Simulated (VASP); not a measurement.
All values below come from PBE GGA, VASP's PBE PAW potentials (set 64) (plane waves; VASP).

Input for VASP

### INCAR
```
! general
SYSTEM  = Li2Se
PREC    = Accurate
ENCUT   = 520
LREAL   = .FALSE.
LASPH   = .TRUE.

! electronic loop
EDIFF   = 1E-7
NELM    = 100
ALGO    = Normal
LMAXMIX = 4

! smearing
ISMEAR  = -5

! functional
GGA     = PE

! ions
ISIF    = 2

! output
LWAVE   = .FALSE.
LCHARG  = .TRUE.
LORBIT  = 11
NEDOS   = 601

! other
LEFG    = .TRUE.
```

**POSCAR**
```
Li2Se
1
    0.0000000000     3.0000000000     3.0000000000
    3.0000000000     0.0000000000     3.0000000000
    3.0000000000     3.0000000000     0.0000000000
Li Se
2 1
Direct
  0.2500000000   0.2500000000   0.2500000000
  0.7500000000   0.7500000000   0.7500000000
  0.0000000000   0.0000000000   0.0000000000
```

KPOINTS:
```
kpoints
0
G
 7 7 7
0 0 0
```

POTCAR, in this order: Li_sv Se (PBE.64 set). Program: vasp_std.

Output of the run:

**OSZICAR**
```
       N       E                     dE             d eps       ncg     rms          rms(c)
DAV:   1     0.357231943567E+02    0.35723E+02   -0.55462E+03   400   0.117E+03
DAV:   2    -0.534465062535E+01   -0.41068E+02   -0.40104E+02   512   0.184E+02
DAV:   3    -0.110881914450E+02   -0.57435E+01   -0.57274E+01   684   0.538E+01
DAV:   4    -0.113112802468E+02   -0.22309E+00   -0.22292E+00   588   0.120E+01
DAV:   5    -0.113147533540E+02   -0.34731E-02   -0.34727E-02   584   0.146E+00    0.274E+00
DAV:   6    -0.111379484398E+02    0.17680E+00   -0.32326E-01   428   0.253E+00    0.171E+00
DAV:   7    -0.111245840158E+02    0.13364E-01   -0.15625E-01   546   0.193E+00    0.730E-01
DAV:   8    -0.111323696553E+02   -0.77856E-02   -0.20390E-02   504   0.100E+00    0.200E-01
DAV:   9    -0.111324776009E+02   -0.10795E-03   -0.12223E-03   576   0.207E-01    0.101E-01
DAV:  10    -0.111328146994E+02   -0.33710E-03   -0.61395E-04   432   0.156E-01    0.387E-02
DAV:  11    -0.111328197635E+02   -0.50641E-05   -0.25431E-05   538   0.376E-02    0.788E-03
DAV:  12    -0.111328258364E+02   -0.60729E-05   -0.83279E-06   444   0.203E-02    0.316E-03
DAV:  13    -0.111328254174E+02    0.41895E-06   -0.16548E-07   594   0.430E-03    0.135E-03
DAV:  14    -0.111328251695E+02    0.24796E-06   -0.61173E-08   420   0.197E-03    0.303E-04
DAV:  15    -0.111328251883E+02   -0.18871E-07   -0.11779E-08   232   0.994E-04
   1 F= -.11132825E+02 E0= -.11132825E+02  d E =0.000000E+00
```

OUTCAR:
```
------------------------ aborting loop because EDIFF is reached ----------------------------------------
  FORCE on cell =-STRESS in cart. coord.  units (eV):
  Direction    XX          YY          ZZ          XY          YZ          ZX
  --------------------------------------------------------------------------------------
  Total        0.0300931      0.0300931      0.0300931      0.0000000     -0.0000000      0.0000000
  in kB        0.8928616      0.8928616      0.8928616      0.0000000     -0.0000000      0.0000000
  external PRESSURE =       0.8928616 kB  Pullay stress =       0.0000000 kB
  volume of cell :       54.00
      direct lattice vectors                 reciprocal lattice vectors
     0.000000000  3.000000000  3.000000000    -0.166666667  0.166666667  0.166666667
     3.000000000  0.000000000  3.000000000     0.166666667 -0.166666667  0.166666667
     3.000000000  3.000000000  0.000000000     0.166666667  0.166666667 -0.166666667
 POSITION                                       TOTAL-FORCE (eV/Angst)
 -----------------------------------------------------------------------------------
      1.50000      1.50000      1.50000         0.000000      0.000000     -0.000000
      4.50000      4.50000      4.50000        -0.000000     -0.000000      0.000000
      0.00000      0.00000      0.00000         0.000000     -0.000000      0.000000
 -----------------------------------------------------------------------------------
    total drift:                                0.000000     -0.000000      0.000000
  FREE ENERGIE OF THE ION-ELECTRON SYSTEM (eV)
  ---------------------------------------------------
  free  energy   TOTEN  =       -11.1328251883 eV

  energy  without entropy=      -11.1328251883  energy(sigma->0) =      -11.13282519

 total charge

# of ion       s       p       d       tot
------------------------------------------
    1        2.019   0.053   0.000   2.072
    2        2.019   0.053   0.000   2.072
    3        1.420   2.501   0.004   3.925
--------------------------------------------------
tot          5.457   2.607   0.004   8.068

 Electric field gradients after diagonalization (V/A^2)
 (convention: |V_zz| > |V_xx| > |V_yy|)
----------------------------------------------------------------------
 ion       V_xx      V_yy      V_zz     asymmetry (V_yy - V_xx)/ V_zz
----------------------------------------------------------------------
   1      -0.005    -0.005     0.011       0.000
   2      -0.005    -0.005     0.011       0.000
   3       0.000     0.000    -0.000       0.000
```
(Selected blocks of OUTCAR.)

The compound is Li2Se in the antifluorite structure. The cell was not relaxed at this level.
